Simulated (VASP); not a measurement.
Level of theory: PBEsol GGA, VASP's PBE PAW potentials (set 64) (plane waves; VASP).

Input for VASP

### POSCAR
```
PbTiO3
3.9226410
  0.9999999943   0.0000000000   0.0000000000
  0.0000000000   0.9999999943   0.0000000000
  0.0000000000   0.0000000000   0.9999999943
Ti Pb O
1 1 3
direct
  0.5000000000   0.5000000000   0.5000000000
  0.0000000000   0.0000000000   0.0000000000
  0.5000000000   0.0000000000   0.5000000000
  0.0000000000   0.5000000000   0.5000000000
  0.5000000000   0.5000000000   0.0000000000
```

File KPOINTS:
```
Automatic mesh
0
Gamma
6 6 6
0 0 0
```

**INCAR**
```
SYSTEM = PbTiO3
PREC = Accurate
ENCUT = 520
EDIFF = 1E-7
NELM = 100
ALGO = Normal
LREAL = .FALSE.
LASPH = .TRUE.
ISMEAR = -5
GGA = PS
LMAXMIX = 4
LWAVE = .FALSE.
LCHARG = .TRUE.
LORBIT = 11
NEDOS = 601
ISIF = 2
LEFG = .TRUE.
```

POTCAR, in this order: Ti_sv Pb_d O (PBE.64 set). Program: vasp_std.

The run wrote:

OSZICAR:
```
       N       E                     dE             d eps       ncg     rms          rms(c)
DAV:   1     0.571913238096E+03    0.57191E+03   -0.22753E+04  1056   0.210E+03
DAV:   2     0.494703139824E+02   -0.52244E+03   -0.51207E+03  1074   0.563E+02
DAV:   3    -0.446992507975E+02   -0.94170E+02   -0.92218E+02  1618   0.215E+02
DAV:   4    -0.494015179566E+02   -0.47023E+01   -0.46953E+01  1552   0.460E+01
DAV:   5    -0.496088971781E+02   -0.20738E+00   -0.20730E+00  1564   0.792E+00    0.241E+01
DAV:   6    -0.399741032960E+02    0.96348E+01   -0.68292E+01  1558   0.731E+01    0.940E+00
DAV:   7    -0.398992945795E+02    0.74809E-01   -0.14082E+01  1348   0.260E+01    0.678E+00
DAV:   8    -0.397491962826E+02    0.15010E+00   -0.94823E-01  1196   0.926E+00    0.284E+00
DAV:   9    -0.397506186105E+02   -0.14223E-02   -0.24439E-01  1572   0.404E+00    0.948E-01
DAV:  10    -0.397437338799E+02    0.68847E-02   -0.77207E-02  1430   0.283E+00    0.340E-01
DAV:  11    -0.397434970444E+02    0.23684E-03   -0.92049E-03  1498   0.671E-01    0.830E-02
DAV:  12    -0.397434351534E+02    0.61891E-04   -0.12422E-03  1488   0.374E-01    0.674E-02
DAV:  13    -0.397433673303E+02    0.67823E-04   -0.71796E-04  1336   0.260E-01    0.117E-02
DAV:  14    -0.397433665390E+02    0.79136E-06   -0.55624E-05  1468   0.797E-02    0.973E-03
DAV:  15    -0.397433651566E+02    0.13824E-05   -0.11998E-05  1588   0.382E-02    0.176E-03
DAV:  16    -0.397433651627E+02   -0.61355E-08   -0.10350E-06  1124   0.802E-03    0.195E-03
DAV:  17    -0.397433651080E+02    0.54692E-07   -0.30425E-07   886   0.622E-03
   1 F= -.39743365E+02 E0= -.39743365E+02  d E =0.000000E+00
```

File OUTCAR:
```
------------------------ aborting loop because EDIFF is reached ----------------------------------------
  FORCE on cell =-STRESS in cart. coord.  units (eV):
  Direction    XX          YY          ZZ          XY          YZ          ZX
  --------------------------------------------------------------------------------------
  Total       -0.0698812     -0.0698812     -0.0698812      0.0000000      0.0000000     -0.0000000
  in kB       -1.8549617     -1.8549617     -1.8549617      0.0000000      0.0000000     -0.0000000
  external PRESSURE =      -1.8549617 kB  Pullay stress =       0.0000000 kB
  volume of cell :       60.36
      direct lattice vectors                 reciprocal lattice vectors
     3.922640978  0.000000000  0.000000000     0.254930289  0.000000000  0.000000000
     0.000000000  3.922640978  0.000000000     0.000000000  0.254930289  0.000000000
     0.000000000  0.000000000  3.922640978     0.000000000  0.000000000  0.254930289
 POSITION                                       TOTAL-FORCE (eV/Angst)
 -----------------------------------------------------------------------------------
      1.96132      1.96132      1.96132         0.000000      0.000000      0.000000
      0.00000      0.00000      0.00000         0.000000      0.000000      0.000000
      1.96132      0.00000      1.96132         0.000000      0.000000      0.000000
      0.00000      1.96132      1.96132         0.000000      0.000000      0.000000
      1.96132      1.96132      0.00000         0.000000      0.000000      0.000000
 -----------------------------------------------------------------------------------
    total drift:                                0.000000      0.000000     -0.000000
  FREE ENERGIE OF THE ION-ELECTRON SYSTEM (eV)
  ---------------------------------------------------
  free  energy   TOTEN  =       -39.7433651080 eV

  energy  without entropy=      -39.7433651080  energy(sigma->0) =      -39.74336511

 total charge

# of ion       s       p       d       tot
------------------------------------------
    1        2.228   6.311   1.749  10.288
    2        1.526   0.357   9.863  11.746
    3        1.569   3.434   0.000   5.003
    4        1.569   3.434   0.000   5.003
    5        1.569   3.434   0.000   5.003
--------------------------------------------------
tot          8.460  16.971  11.611  37.042
```
(Selected blocks of OUTCAR.)

The compound is PbTiO3 in the cubic perovskite structure, the ideal cubic form; the compound distorts at low or room temperature. It was relaxed first.
